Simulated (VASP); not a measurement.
All values below come from PBEsol GGA, VASP's PBE PAW potentials (set 64) (plane waves; VASP).

Input for VASP

POSCAR:
```
SiS2
1.0
 -2.7685789956   2.8689185594   4.8790696053
  2.7685789956  -2.8689185594   4.8790696053
  2.7685789956   2.8689185594  -4.8790696053
Si S
2 4
Cartesian
  4.1528684934   0.0000000000   0.0000000000
  1.3842894978   0.0000000000   0.0000000000
  2.7685789956   1.7060449600   3.7371502488
  2.7685789959   1.1628735992  -1.1419193570
 -0.0000000003   1.7060449602   6.0209889623
  0.0000000000   1.1628735994   1.1419193565
```

KPOINTS:
```
Automatic mesh
0
Gamma
5 5 5
0 0 0
```

**INCAR**
```
NSW = 30   ! most ionic steps
SIGMA = 0.05   ! width (eV)
LREAL = .False.
ALGO = Normal   ! blocked Davidson
IBRION = 1   ! quasi-Newton
LWAVE = .False.
SYSTEM = SiS2
ISMEAR = 0   ! Gaussian
GGA = PS   ! PBEsol
EDIFFG = -0.001
EDIFF = 1E-8   ! SCF stop (eV)
ISIF = 2   ! forces and stress, cell fixed
LCHARG = .False.
LASPH = .True.   ! aspherical one-centre terms
ENCUT = 400   ! plane-wave cut-off (eV)
PREC = Accurate
NELM = 100
```

POTCAR, in this order: Si S (PBE.64 set). Program: vasp_std.

The resulting files:

OUTCAR:
```
 ion  position               nearest neighbor table
   1  0.000  0.750  0.750-   4 2.14   3 2.14   6 2.14   5 2.14   2 2.77   2 2.77
   2  0.000  0.250  0.250-   5 2.14   6 2.14   3 2.14   4 2.14   1 2.77   1 2.77
   3  0.680  0.883  0.797-   1 2.14   2 2.14
   4  0.086  0.383  0.703-   1 2.14   2 2.14
   5  0.914  0.617  0.297-   2 2.14   1 2.14
   6  0.320  0.117  0.203-   2 2.14   1 2.14
  LATTYP: Found a body centered orthorhombic cell.
 ALAT       =     5.5371579912
 B/A-ratio  =     1.0362422614
 C/A-ratio  =     1.7623010263
 Subroutine PRICEL returns:
 Original cell was already a primitive cell.
 Subroutine GETGRP returns: Found  8 space group operations
The static configuration has the point symmetry C_2h.
 The point group associated with its full space group is D_2h.
The dynamic configuration has the point symmetry C_2h.
 Subroutine INISYM returns: Found  8 space group operations
 Subroutine IBZKPT returns following result:
 Found     27 irreducible k-points:

 Following reciprocal coordinates:
            Coordinates               Weight
  0.000000  0.000000  0.000000      1.000000
  0.200000  0.000000 -0.000000      4.000000
  0.400000  0.000000 -0.000000      4.000000
 -0.000000  0.200000  0.000000      4.000000
  0.200000  0.200000  0.000000      8.000000
  0.400000  0.200000  0.000000      8.000000
 -0.400000  0.200000  0.000000      8.000000
 -0.200000  0.200000  0.000000      4.000000
 -0.000000  0.400000  0.000000      4.000000
  0.200000  0.400000  0.000000      8.000000
  0.400000  0.400000 -0.000000      8.000000
 -0.400000  0.400000  0.000000      4.000000
 -0.200000  0.400000  0.000000      8.000000
  0.200000  0.200000  0.200000      8.000000
 -0.200000  0.200000  0.200000      2.000000
 -0.400000  0.400000  0.200000      4.000000
 -0.200000  0.400000  0.200000      4.000000
  0.400000 -0.400000  0.200000      4.000000
 -0.400000 -0.400000  0.200000      8.000000
 -0.200000 -0.400000  0.200000      4.000000
  0.200000 -0.200000  0.200000      2.000000
  0.400000 -0.200000  0.200000      4.000000
 -0.400000 -0.200000  0.200000      4.000000
 -0.200000 -0.200000  0.200000      2.000000
 -0.400000  0.400000  0.400000      2.000000
  0.400000 -0.400000  0.400000      2.000000
 -0.400000 -0.400000  0.400000      2.000000
   k-points           NKPTS =     27   k-points in BZ     NKDIM =     27   number of bands    NBANDS=     20
   number of dos      NEDOS =    301   number of ions     NIONS =      6
   total plane-waves  NPLWV =  74088
   dimension x,y,z NGX =    42 NGY =   42 NGZ =   42
   dimension x,y,z NGXF=    84 NGYF=   84 NGZF=   84
   ions per type =               2   4
   PREC   = accura    normal or accurate (medium, high low for compatibility)
   ISTART =      0    job   : 0-new  1-cont  2-samecut
   ICHARG =      2    charge: 1-file 2-atom 10-const
   ISPIN  =      1    spin polarized calculation?
   LNONCOLLINEAR =      F non collinear calculations
   LSORBIT =      F    spin-orbit coupling
   INIWAV =      1    electr: 0-lowe 1-rand  2-diag
   ENCUT  =  400.0 eV  29.40 Ry    5.42 a.u.  10.28 10.28 10.28*2*pi/ulx,y,z
   NELM   =    100;   NELMIN=  2; NELMDL= -5     # of ELM steps
   EDIFF  = 0.1E-07   stopping-criterion for ELM
   LREAL  =      F    real-space projection
   NLSPLINE    = F    spline interpolate recip. space projectors
   LMAXMIX     =    2 max onsite mixed and CHGCAR
   VOSKOWN=      0    Vosko Wilk Nusair interpolation
   EDIFFG = -.1E-02   stopping-criterion for IOM
   NSW    =     30    number of steps for IOM
   NBLOCK =      1;   KBLOCK =     30    inner block; outer block
   IBRION =      1    ionic relax: 0-MD 1-quasi-New 2-CG
   NFREE  =      0    steps in history (QN), initial steepest desc. (CG)
...
```

File OSZICAR:
```
       N       E                     dE             d eps       ncg     rms          rms(c)
DAV:   1     0.144279161918E+03    0.14428E+03   -0.11270E+04  1080   0.107E+03
DAV:   2    -0.219402325004E+02   -0.16622E+03   -0.15946E+03  1536   0.203E+02
DAV:   3    -0.337269120465E+02   -0.11787E+02   -0.11710E+02  1304   0.617E+01
DAV:   4    -0.340219243461E+02   -0.29501E+00   -0.29433E+00  1440   0.110E+01
DAV:   5    -0.340282495633E+02   -0.63252E-02   -0.63228E-02  1312   0.162E+00    0.178E+01
DAV:   6    -0.331635494454E+02    0.86470E+00   -0.14038E+00  1292   0.580E+00    0.101E+01
DAV:   7    -0.330226063288E+02    0.14094E+00   -0.10857E+00  1196   0.511E+00    0.265E+00
DAV:   8    -0.330175812418E+02    0.50251E-02   -0.11936E-01  1272   0.199E+00    0.857E-01
DAV:   9    -0.330175577635E+02    0.23478E-04   -0.39352E-03  1260   0.389E-01    0.438E-01
DAV:  10    -0.330176263330E+02   -0.68570E-04   -0.22443E-03  1408   0.262E-01    0.104E-01
DAV:  11    -0.330176054622E+02    0.20871E-04   -0.17700E-04  1272   0.884E-02    0.725E-02
DAV:  12    -0.330176091279E+02   -0.36657E-05   -0.17386E-05  1280   0.237E-02    0.233E-02
DAV:  13    -0.330176255515E+02   -0.16424E-04   -0.18875E-05  1252   0.262E-02    0.415E-02
DAV:  14    -0.330176245915E+02    0.96001E-06   -0.36281E-06  1296   0.114E-02    0.365E-03
DAV:  15    -0.330176247560E+02   -0.16455E-06   -0.84067E-07  1348   0.494E-03    0.281E-03
DAV:  16    -0.330176247922E+02   -0.36144E-07   -0.45940E-08  1136   0.140E-03    0.102E-03
DAV:  17    -0.330176248024E+02   -0.10188E-07   -0.12189E-08   844   0.680E-04    0.557E-04
DAV:  18    -0.330176247928E+02    0.95256E-08   -0.34371E-09   780   0.359E-04
   1 F= -.33017625E+02 E0= -.33017625E+02  d E =-.330176E+02
       N       E                     dE             d eps       ncg     rms          rms(c)
DAV:   1    -0.330176249398E+02   -0.13747E-06   -0.11357E-05  1152   0.175E-02    0.177E-03
DAV:   2    -0.330176249634E+02   -0.23530E-07   -0.64094E-07  1436   0.467E-03    0.776E-04
DAV:   3    -0.330176249543E+02    0.91150E-08   -0.90547E-09   796   0.724E-04
   2 F= -.33017625E+02 E0= -.33017625E+02  d E =-.161415E-06
```

OUTCAR:
```
------------------------ aborting loop because EDIFF is reached ----------------------------------------
  FORCE on cell =-STRESS in cart. coord.  units (eV):
  Direction    XX          YY          ZZ          XY          YZ          ZX
  --------------------------------------------------------------------------------------
  Total       -0.0184072      0.0328240     -0.0385630      0.0000000      0.0000000      0.0000000
  in kB       -0.1902509      0.3392581     -0.3985743      0.0000000      0.0000000      0.0000000
  external PRESSURE =      -0.0831891 kB  Pullay stress =       0.0000000 kB
  volume of cell :      155.01
      direct lattice vectors                 reciprocal lattice vectors
    -2.768578996  2.868918559  4.879069605     0.000000000  0.174281699  0.102478554
     2.768578996 -2.868918559  4.879069605     0.180598062  0.000000000  0.102478554
     2.768578996  2.868918559 -4.879069605     0.180598062  0.174281699  0.000000000
 POSITION                                       TOTAL-FORCE (eV/Angst)
 -----------------------------------------------------------------------------------
      4.15287      0.00000      0.00000        -0.000000     -0.000000     -0.000000
      1.38429      0.00000      0.00000         0.000000     -0.000000     -0.000000
      2.76858      1.70600      3.73716         0.000000     -0.000595      0.000595
      2.76858      1.16292     -1.14191         0.000000      0.000595      0.000595
     -0.00000      1.70600      6.02098        -0.000000     -0.000595     -0.000595
      0.00000      1.16292      1.14191        -0.000000      0.000595     -0.000595
 -----------------------------------------------------------------------------------
    total drift:                               -0.000000     -0.000000      0.000000
  FREE ENERGIE OF THE ION-ELECTRON SYSTEM (eV)
  ---------------------------------------------------
  free  energy   TOTEN  =       -33.0176249543 eV

  energy  without entropy=      -33.0176249543  energy(sigma->0) =      -33.01762495

 reached required accuracy - stopping structural energy minimisation
```
(Selected blocks of OUTCAR.)

**CONTCAR**
```
SiS2
   1.00000000000000
    -2.7685789956000000    2.8689185594000000    4.8790696052999998
     2.7685789956000000   -2.8689185594000000    4.8790696052999998
     2.7685789956000000    2.8689185594000000   -4.8790696052999998
  Si              S
     2     4
Direct
     0.0000000000000000    0.7500000000000000    0.7500000000000000
     0.0000000000000000    0.2500000000000000    0.2500000000000000
     0.6803029009848298    0.8829790905824296    0.7973238104024002
     0.0856552800800277    0.3829790905824296    0.7026761895975998
     0.9143447199199722    0.6170209094175704    0.2973238104024001
     0.3196970990151702    0.1170209094175703    0.2026761895975999
```

Without a dispersion term in the relaxation, distances and binding between the weakly bound layers, chains or molecules are unreliable, and so is what depends on them.

The compound is SiS2 in the sg72 structure. This run relaxes the ions in a fixed cell. Symmetry was kept, so distortions that lower it aren't found. The start is the result of an earlier pass.
